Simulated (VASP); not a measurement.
Input:

```
CELL_PARAMETERS angstrom
      2.14283    -3.71148     0.00000
      2.14283     3.71148     0.00000
      0.00000     0.00000     7.06410
ATOMIC_POSITIONS crystal
  Cd 0.00000 0.00000 0.00000
  I  0.33333 0.66667 0.24294
  I  0.66667 0.33333 0.75706
```

These are r2SCAN meta-GGA with spin-orbit coupling, VASP's PBE PAW potentials (set 64) (plane waves; VASP 6.6.1) values and carry that method's errors. Settings: 400 eV cut-off, 6×6×3 Γ-centred mesh, Gaussian smearing of 0.050 eV, potentials Cd I.

Problem. Give the energies of bands 17 to 30 at the high-symmetry points, in eV from the valence-band maximum.

Solution. 
| band | Γ | M | K | A | L | H |
|---|---|---|---|---|---|---|
| 17 | -1.31 | -3.15 | -2.73 | -1.96 | -3.43 | -3.04 |
| 18 | -1.31 | -3.15 | -2.73 | -1.96 | -3.43 | -3.04 |
| 19 | -0.78 | -2.19 | -2.39 | -0.84 | -1.82 | -2.75 |
| 20 | -0.78 | -2.19 | -2.39 | -0.84 | -1.82 | -2.75 |
| 21 | -0.25 | -1.61 | -2.15 | -0.67 | -1.25 | -2.42 |
| 22 | -0.25 | -1.61 | -2.15 | -0.67 | -1.25 | -2.42 |
| 23 | -0.18 | -1.07 | -1.24 | -0.35 | -1.05 | -0.68 |
| 24 | -0.18 | -1.07 | -1.24 | -0.35 | -1.05 | -0.68 |
| 25 | -0.11 | -0.30 | -1.13 | 0.00 | -0.41 | -0.48 |
| 26 | -0.11 | -0.30 | -1.13 | 0.00 | -0.41 | -0.48 |
| 27 | 2.72 | 2.73 | 2.88 | 3.67 | 2.52 | 3.50 |
| 28 | 2.72 | 2.73 | 2.88 | 3.67 | 2.52 | 3.50 |
| 29 | 4.75 | 5.30 | 7.22 | 4.79 | 5.21 | 5.84 |
| 30 | 4.75 | 5.30 | 7.22 | 4.79 | 5.21 | 5.84 |

The gap is indirect, 2.52 eV, from the valence maximum at A to the conduction minimum at L.

The compound is CdI2 in the 1T layered structure. It was relaxed first, which changed the volume by +5 %.
